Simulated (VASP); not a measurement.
Computed with PBE GGA, VASP's PBE PAW potentials (set 64) (plane waves; VASP).

A VASP calculation is set up with these files.

POSCAR:
```
ZrS2
3.6426730
  0.4944075408  -0.8692303701   0.0000000000
  0.4944075408   0.8692303701   0.0000000000
  0.0000000000   0.0000000000   1.5907862166
Zr S
1 2
direct
  0.0000000000   0.0000000000   0.0000000000
  0.3333330000   0.6666670000   0.2500000000
  0.6837390000   0.3504050000   0.7500000000
```

### KPOINTS
```
Automatic mesh
0
Gamma
6 6 4
0 0 0
```

**INCAR**
```
# general
SYSTEM =ZrS2
PREC   =Accurate
ENCUT  =400
LREAL  =.False.
LASPH  =.True.

# electronic loop
EDIFF  =1E-6
NELM   =100
ALGO   =Normal
LMAXMIX=4

# smearing
ISMEAR =0
SIGMA  =0.05

# functional
GGA    =PE

# ions
ISIF   =2

# output
LWAVE  =.False.
LCHARG =.False.
```

POTCAR, in this order: Zr_sv S (PBE.64 set). Program: vasp_std.

The run wrote:

OUTCAR:
```
 ion  position               nearest neighbor table
   1  0.000  0.000  0.000-   3 2.50   2 2.54   2 2.54   2 2.56   3 2.56   3 2.58
   2  0.333  0.667  0.250-   1 2.54   1 2.54   1 2.56
   3  0.684  0.350  0.750-   1 2.50   1 2.56   1 2.58
  LATTYP: Found a base centered orthorhombic cell.
 ALAT       =     3.6019300000
 B/A-ratio  =     1.7581252273
 C/A-ratio  =     1.6087802928
 Subroutine PRICEL returns:
 Original cell was already a primitive cell.
 Subroutine GETGRP returns: Found  1 space group operations
The static configuration has the point symmetry C_1 .
The dynamic configuration has the point symmetry C_1 .
 Subroutine INISYM returns: Found  1 space group operations
 Subroutine IBZKPT returns following result:
 Found     76 irreducible k-points:

 Following reciprocal coordinates:
            Coordinates               Weight
  0.000000  0.000000  0.000000      1.000000
  0.166667  0.000000  0.000000      2.000000
  0.000000  0.166667  0.000000      2.000000
  0.333333  0.000000  0.000000      2.000000
  0.000000  0.333333  0.000000      2.000000
  0.500000  0.000000  0.000000      1.000000
  0.000000  0.500000  0.000000      1.000000
  0.166667  0.166667  0.000000      2.000000
  0.333333  0.166667  0.000000      2.000000
  0.166667  0.333333  0.000000      2.000000
  0.500000  0.166667  0.000000      2.000000
  0.166667  0.500000  0.000000      2.000000
 -0.333333  0.166667  0.000000      2.000000
  0.166667 -0.333333  0.000000      2.000000
 -0.166667  0.166667  0.000000      2.000000
  0.333333  0.333333  0.000000      2.000000
  0.500000  0.333333  0.000000      2.000000
  0.333333  0.500000  0.000000      2.000000
 -0.333333  0.333333  0.000000      2.000000
  0.500000  0.500000  0.000000      1.000000
  0.000000  0.000000  0.250000      2.000000
...
```

File OSZICAR:
```
       N       E                     dE             d eps       ncg     rms          rms(c)
DAV:   1     0.147899295238E+03    0.14790E+03   -0.10686E+04  2432   0.114E+03
DAV:   2    -0.156425302926E+02   -0.16354E+03   -0.16102E+03  3200   0.285E+02
DAV:   3    -0.232546683465E+02   -0.76121E+01   -0.76029E+01  4384   0.594E+01
DAV:   4    -0.233770554030E+02   -0.12239E+00   -0.12237E+00  3336   0.694E+00
DAV:   5    -0.233808368834E+02   -0.37815E-02   -0.37814E-02  3992   0.868E-01    0.175E+01
DAV:   6    -0.214038952663E+02    0.19769E+01   -0.82255E+00  2984   0.162E+01    0.873E+00
DAV:   7    -0.213438741912E+02    0.60021E-01   -0.66539E-01  3640   0.488E+00    0.385E+00
DAV:   8    -0.213502072880E+02   -0.63331E-02   -0.78787E-02  3464   0.193E+00    0.822E-01
DAV:   9    -0.213507977053E+02   -0.59042E-03   -0.99943E-03  3328   0.715E-01    0.427E-01
DAV:  10    -0.213510670631E+02   -0.26936E-03   -0.17490E-03  3584   0.312E-01    0.178E-01
DAV:  11    -0.213510271014E+02    0.39962E-04   -0.17432E-04  3264   0.915E-02    0.507E-02
DAV:  12    -0.213510566697E+02   -0.29568E-04   -0.64351E-05  2936   0.560E-02    0.268E-02
DAV:  13    -0.213510556919E+02    0.97782E-06   -0.23326E-06  2760   0.908E-03
   1 F= -.21351056E+02 E0= -.21351056E+02  d E =-.157771E-21
```

File OUTCAR:
```
------------------------ aborting loop because EDIFF is reached ----------------------------------------
  FORCE on cell =-STRESS in cart. coord.  units (eV):
  Direction    XX          YY          ZZ          XY          YZ          ZX
  --------------------------------------------------------------------------------------
  Total        2.0162417      1.1959098      1.5026856      0.2534556      0.2111391      0.6710231
  in kB       48.8799585     28.9925651     36.4297647      6.1445506      5.1186669     16.2676827
  external PRESSURE =      38.1007628 kB  Pullay stress =       0.0000000 kB
  volume of cell :       66.09
      direct lattice vectors                 reciprocal lattice vectors
     1.800965000 -3.166322000  0.000000000     0.277628938 -0.157911924  0.000000000
     1.800965000  3.166322000  0.000000000     0.277628938  0.157911924  0.000000000
     0.000000000  0.000000000  5.794714000     0.000000000  0.000000000  0.172571071
 POSITION                                       TOTAL-FORCE (eV/Angst)
 -----------------------------------------------------------------------------------
      0.00000      0.00000      0.00000         0.110435      0.020319      0.031835
      1.80096      1.05544      1.44868         0.184928      0.059241      0.193727
      1.86246     -1.05544      4.34604        -0.295363     -0.079560     -0.225562
 -----------------------------------------------------------------------------------
    total drift:                                0.000204      0.000013      0.000000
  FREE ENERGIE OF THE ION-ELECTRON SYSTEM (eV)
  ---------------------------------------------------
  free  energy   TOTEN  =       -21.3510556919 eV

  energy  without entropy=      -21.3510556919  energy(sigma->0) =      -21.35105569
```
(Selected blocks of OUTCAR.)

### OUTCAR
```
 val. band max:        5.0526141949   @ k =   0.0000   0.0000   0.0000

 cond. band min:       5.8017613572   @ k =   0.0000   0.5000   0.5000


 Fermi energy:         5.3753485612

 k-point     1 :       0.0000    0.0000    0.0000
  band No.  band energies     occupation
      1     -43.9360      2.00000
      2     -22.0248      2.00000
      3     -21.8555      2.00000
      4     -21.8482      2.00000
      5      -7.8594      2.00000
      6      -6.2705      2.00000
      7       0.3746      2.00000
      8       2.0898      2.00000
      9       2.1845      2.00000
     10       4.8501      2.00000
     11       4.9278      2.00000
     12       5.0526      2.00000
     13       6.5060      0.00000
     14       6.6279      0.00000
     15       7.3003      0.00000
     16       9.8061      0.00000

 k-point     2 :       0.1667    0.0000    0.0000
  band No.  band energies     occupation
      1     -43.9304      2.00000
      2     -22.0087      2.00000
      3     -21.9262      2.00000
      4     -21.8696      2.00000
      5      -7.5717      2.00000
      6      -6.3413      2.00000
      7       0.7644      2.00000
      8       1.9349      2.00000
      9       2.2467      2.00000
     10       3.4385      2.00000
     11       4.2431      2.00000
     12       4.9176      2.00000
     13       6.6059      0.00000
     14       7.2332      0.00000
     15       7.6277      0.00000
     16       9.6092      0.00000

 k-point     3 :       0.0000    0.1667    0.0000
  band No.  band energies     occupation
      1     -43.9303      2.00000
      2     -22.0078      2.00000
      3     -21.9269      2.00000
      4     -21.8710      2.00000
      5      -7.5624      2.00000
      6      -6.3541      2.00000
      7       0.7758      2.00000
      8       1.9262      2.00000
      9       2.3129      2.00000
     10       3.3893      2.00000
     11       4.2385      2.00000
     12       4.9294      2.00000
     13       6.5642      0.00000
...
```

The compound is ZrS2 in the 1T layered structure. The cell was not relaxed at this level, atoms are displaced from their ideal sites.
